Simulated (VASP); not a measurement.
Level of theory: PBE GGA, VASP's PBE PAW potentials (set 64) (plane waves; VASP 6.6.1).

VASP input:

File KPOINTS:
```
Automatic mesh
0
Gamma
8 8 1
0 0 0
```

File POSCAR:
```
Ge(100) film of 13 layers, H-ended
1
    4.0729350000     0.0000000000     0.0000000000
    0.0000000000     4.0729350000     0.0000000000
    0.0000000000     0.0000000000    33.2020000000
Ge H
13 4
Direct
  0.0000000000   0.0000000000   0.2397750000
  0.5000000000   0.0000000000   0.2831460000
  0.5000000000   0.5000000000   0.3265160000
  0.0000000000   0.5000000000   0.3698870000
  0.0000000000   0.0000000000   0.4132580000
  0.5000000000   0.0000000000   0.4566290000
  0.5000000000   0.5000000000   0.5000000000
  0.0000000000   0.5000000000   0.5433710000
  0.0000000000   0.0000000000   0.5867420000
  0.5000000000   0.0000000000   0.6301130000
  0.5000000000   0.5000000000   0.6734840000
  0.0000000000   0.5000000000   0.7168540000
  0.0000000000   0.0000000000   0.7602250000
  0.0000000000   0.2968380000   0.2108310000
  0.0000000000  -0.2968380000   0.2108310000
  0.2968380000   0.0000000000   0.7891690000
 -0.2968380000   0.0000000000   0.7891690000
```

**INCAR**
```
PREC = Normal
ISMEAR = 0   ! Gaussian
NELM = 100
NELMIN = 4
GGA = PE
LASPH = T   ! aspherical one-centre terms
NSW = 60
LREAL = Auto   ! projection in real space or not
SYMPREC = 1E-4
ISIF = 2   ! forces and stress, cell fixed
EDIFFG = -0.03   ! ionic stop
ENCUT = 350   ! plane-wave cut-off (eV)
EDIFF = 1E-5   ! SCF stop (eV)
LMAXMIX = 4
IBRION = 2
SYSTEM = Ge(100) film of 13 layers, H-ended
ALGO = Normal
SIGMA = 0.05   ! width (eV)
LWAVE = T
LCHARG = F
```

POTCAR, in this order: Ge H (PBE.64 set). Program: vasp_std.

Output of the run:

File OSZICAR:
```
       N       E                     dE             d eps       ncg     rms          rms(c)
DAV:   1     0.232358655420E+03    0.23236E+03   -0.15515E+04  1110   0.840E+02
DAV:   2    -0.471636877455E+02   -0.27952E+03   -0.27304E+03  1500   0.167E+02
DAV:   3    -0.713224067232E+02   -0.24159E+02   -0.23933E+02  1325   0.545E+01
DAV:   4    -0.720396191494E+02   -0.71721E+00   -0.71332E+00  1596   0.986E+00
DAV:   5    -0.720554280492E+02   -0.15809E-01   -0.15789E-01  1423   0.139E+00    0.937E+00
DAV:   6    -0.710434990510E+02    0.10119E+01   -0.59230E-01  1495   0.411E+00    0.559E+00
DAV:   7    -0.706399107140E+02    0.40359E+00   -0.20574E+00  1330   0.546E+00    0.998E-01
DAV:   8    -0.706268999429E+02    0.13011E-01   -0.18952E-01  1319   0.199E+00    0.601E-01
DAV:   9    -0.706258647676E+02    0.10352E-02   -0.66380E-02  1378   0.101E+00    0.239E-01
DAV:  10    -0.706271611834E+02   -0.12964E-02   -0.13770E-02  1348   0.519E-01    0.110E-01
DAV:  11    -0.706271000034E+02    0.61180E-04   -0.22681E-03  1327   0.201E-01    0.402E-02
DAV:  12    -0.706271531444E+02   -0.53141E-04   -0.70467E-04  1396   0.994E-02    0.287E-02
DAV:  13    -0.706275223116E+02   -0.36917E-03   -0.26100E-04  1325   0.561E-02    0.141E-02
DAV:  14    -0.706277706915E+02   -0.24838E-03   -0.63804E-05  1276   0.280E-02    0.129E-02
DAV:  15    -0.706279571050E+02   -0.18641E-03   -0.62604E-05  1199   0.257E-02    0.516E-03
DAV:  16    -0.706280077177E+02   -0.50613E-04   -0.25932E-05  1176   0.165E-02    0.325E-03
DAV:  17    -0.706280949804E+02   -0.87263E-04   -0.36058E-06   869   0.618E-03    0.223E-03
DAV:  18    -0.706282063891E+02   -0.11141E-03   -0.81732E-06   932   0.778E-03    0.141E-03
DAV:  19    -0.706282660238E+02   -0.59635E-04   -0.59158E-06   963   0.552E-03    0.151E-03
DAV:  20    -0.706282761519E+02   -0.10128E-04   -0.59287E-07   823   0.266E-03    0.385E-04
DAV:  21    -0.706282813600E+02   -0.52080E-05   -0.47806E-07   806   0.194E-03
   1 F= -.70628281E+02 E0= -.70628281E+02  d E =-.706283E+02
       N       E                     dE             d eps       ncg     rms          rms(c)
DAV:   1    -0.706328293281E+02   -0.45532E-02   -0.29333E-01  1225   0.218E+00    0.194E-01
DAV:   2    -0.706348649430E+02   -0.20356E-02   -0.24061E-02  1407   0.568E-01    0.968E-02
DAV:   3    -0.706348254377E+02    0.39505E-04   -0.44962E-04  1492   0.796E-02    0.567E-02
DAV:   4    -0.706347895645E+02    0.35873E-04   -0.10735E-04  1370   0.385E-02    0.972E-03
DAV:   5    -0.706347856858E+02    0.38787E-05   -0.10686E-05   860   0.147E-02
   2 F= -.70634786E+02 E0= -.70634785E+02  d E =-.650433E-02
       N       E                     dE             d eps       ncg     rms          rms(c)
DAV:   1    -0.706352969989E+02   -0.50743E-03   -0.15579E-02  1220   0.504E-01    0.446E-02
DAV:   2    -0.706354123391E+02   -0.11534E-03   -0.12482E-03  1407   0.129E-01    0.221E-02
DAV:   3    -0.706354180929E+02   -0.57539E-05   -0.22055E-05  1116   0.179E-02    0.130E-02
DAV:   4    -0.706354272102E+02   -0.91173E-05   -0.65978E-06   873   0.975E-03
   3 F= -.70635427E+02 E0= -.70635427E+02  d E =-.714585E-02
       N       E                     dE             d eps       ncg     rms          rms(c)
DAV:   1    -0.706376376909E+02   -0.22196E-02   -0.39210E-02  1150   0.884E-01    0.532E-02
DAV:   2    -0.706377453069E+02   -0.10762E-03   -0.14615E-03  1432   0.139E-01    0.256E-02
DAV:   3    -0.706377403489E+02    0.49579E-05   -0.65768E-05  1439   0.391E-02    0.138E-02
DAV:   4    -0.706377394180E+02    0.93098E-06   -0.20581E-05  1026   0.181E-02
   4 F= -.70637739E+02 E0= -.70637739E+02  d E =-.231221E-02
       N       E                     dE             d eps       ncg     rms          rms(c)
DAV:   1    -0.706392342535E+02   -0.14939E-02   -0.60896E-02  1155   0.110E+00    0.670E-02
DAV:   2    -0.706394038710E+02   -0.16962E-03   -0.22958E-03  1453   0.173E-01    0.323E-02
DAV:   3    -0.706393953494E+02    0.85215E-05   -0.97105E-05  1436   0.478E-02    0.173E-02
DAV:   4    -0.706393929615E+02    0.23880E-05   -0.32436E-05  1303   0.225E-02
   5 F= -.70639393E+02 E0= -.70639393E+02  d E =-.396575E-02
       N       E                     dE             d eps       ncg     rms          rms(c)
DAV:   1    -0.706380837874E+02    0.13116E-02   -0.24400E-01  1155   0.221E+00    0.133E-01
DAV:   2    -0.706387511225E+02   -0.66734E-03   -0.91289E-03  1437   0.346E-01    0.645E-02
DAV:   3    -0.706387142706E+02    0.36852E-04   -0.40514E-04  1450   0.967E-02    0.345E-02
DAV:   4    -0.706387026771E+02    0.11593E-04   -0.13064E-04  1400   0.450E-02    0.124E-02
DAV:   5    -0.706387043746E+02   -0.16975E-05   -0.17585E-05   794   0.183E-02
   6 F= -.70638704E+02 E0= -.70638704E+02  d E =-.327716E-02
       N       E                     dE             d eps       ncg     rms          rms(c)
DAV:   1    -0.706395214127E+02   -0.81874E-03   -0.93860E-02  1155   0.137E+00    0.816E-02
DAV:   2    -0.706397677589E+02   -0.24635E-03   -0.34426E-03  1445   0.212E-01    0.398E-02
DAV:   3    -0.706397529714E+02    0.14787E-04   -0.15362E-04  1431   0.597E-02    0.209E-02
DAV:   4    -0.706397488367E+02    0.41347E-05   -0.49284E-05  1365   0.278E-02
   7 F= -.70639749E+02 E0= -.70639749E+02  d E =-.432163E-02
       N       E                     dE             d eps       ncg     rms          rms(c)
DAV:   1    -0.706408298803E+02   -0.10769E-02   -0.47526E-02  1125   0.985E-01    0.558E-02
DAV:   2    -0.706409412784E+02   -0.11140E-03   -0.16046E-03  1442   0.153E-01    0.268E-02
DAV:   3    -0.706409332962E+02    0.79822E-05   -0.80332E-05  1463   0.413E-02    0.134E-02
DAV:   4    -0.706409324669E+02    0.82930E-06   -0.18263E-05   796   0.182E-02
   8 F= -.70640932E+02 E0= -.70640932E+02  d E =-.118363E-02
```

File OUTCAR:
```
------------------------ aborting loop because EDIFF is reached ----------------------------------------
  FORCE on cell =-STRESS in cart. coord.  units (eV):
  Direction    XX          YY          ZZ          XY          YZ          ZX
  --------------------------------------------------------------------------------------
  Total        2.4438439      2.4438439     -0.6688617      0.0000000      0.0000000      0.0000000
  in kB        7.1089397      7.1089397     -1.9456634      0.0000000      0.0000000      0.0000000
  external PRESSURE =       4.0907387 kB  Pullay stress =       0.0000000 kB
  volume of cell :      550.78
      direct lattice vectors                 reciprocal lattice vectors
     4.072935000  0.000000000  0.000000000     0.245523192  0.000000000  0.000000000
     0.000000000  4.072935000  0.000000000     0.000000000  0.245523192  0.000000000
     0.000000000  0.000000000 33.202000000     0.000000000  0.000000000  0.030118668
 POSITION                                       TOTAL-FORCE (eV/Angst)
 -----------------------------------------------------------------------------------
      0.00000      4.07294      7.97075         0.000000     -0.000000      0.011562
      2.03647      4.07294      9.37911         0.000000     -0.000000      0.024889
      2.03647      2.03647     10.82435         0.000000     -0.000000      0.010144
      0.00000      2.03647     12.27230         0.000000     -0.000000     -0.020837
      0.00000      4.07294     13.71879         0.000000      0.000000     -0.029542
      2.03647      4.07294     15.16159         0.000000     -0.000000     -0.013826
      2.03647      2.03647     16.60100         0.000000     -0.000000      0.000000
      0.00000      2.03647     18.04041         0.000000     -0.000000      0.013826
      0.00000      4.07294     19.48321         0.000000     -0.000000      0.029542
      2.03647      4.07294     20.92970         0.000000      0.000000      0.020837
      2.03647      2.03647     22.37765         0.000000     -0.000000     -0.010144
      0.00000      2.03647     23.82289         0.000000     -0.000000     -0.024889
      0.00000      4.07294     25.23125         0.000000     -0.000000     -0.011562
      0.00000      1.22170      7.01470         0.000000      0.025072      0.007831
      0.00000      2.85124      7.01470         0.000000     -0.025072      0.007831
      1.22170      4.07294     26.18730         0.025072     -0.000000     -0.007831
      2.85124      4.07294     26.18730        -0.025072      0.000000     -0.007831
 -----------------------------------------------------------------------------------
    total drift:                                0.000000      0.000000     -0.000000
  FREE ENERGIE OF THE ION-ELECTRON SYSTEM (eV)
  ---------------------------------------------------
  free  energy   TOTEN  =       -70.6409324669 eV

  energy  without entropy=      -70.6409320454  energy(sigma->0) =      -70.64093226

 reached required accuracy - stopping structural energy minimisation
```
(Selected blocks of OUTCAR.)

**CONTCAR**
```
Ge(100) film of 13 layers, H-ended
   1.00000000000000
     4.0729350000000002    0.0000000000000000    0.0000000000000000
     0.0000000000000000    4.0729350000000002    0.0000000000000000
     0.0000000000000000    0.0000000000000000   33.2019999999999982
  Ge              H
    13     4
Direct
     0.0000000000000000    1.0000000000000000    0.2400684182113092
     0.5000000000000000    1.0000000000000000    0.2824861728184813
     0.5000000000000000    0.5000000000000000    0.3260148845441477
     0.0000000000000000    0.5000000000000000    0.3696254033355763
     0.0000000000000000    1.0000000000000000    0.4131918181863544
     0.5000000000000000    1.0000000000000000    0.4566468177309262
     0.5000000000000000    0.5000000000000000    0.5000000000000000
     0.0000000000000000    0.5000000000000000    0.5433531822690737
     0.0000000000000000    1.0000000000000000    0.5868081818136456
     0.5000000000000000    1.0000000000000000    0.6303745966644237
     0.5000000000000000    0.5000000000000000    0.6739851154558523
     0.0000000000000000    0.5000000000000000    0.7175138271815189
     0.0000000000000000    1.0000000000000000    0.7599315817886908
     0.0000000000000000    0.2999548639339956    0.2112735370417341
     0.0000000000000000    0.7000451360660044    0.2112735370417341
     0.2999548639339956    1.0000000000000000    0.7887264629582661
     0.7000451360660044    1.0000000000000000    0.7887264629582661
```

The cell is a thin slab with vacuum, built from Ge (diamond).
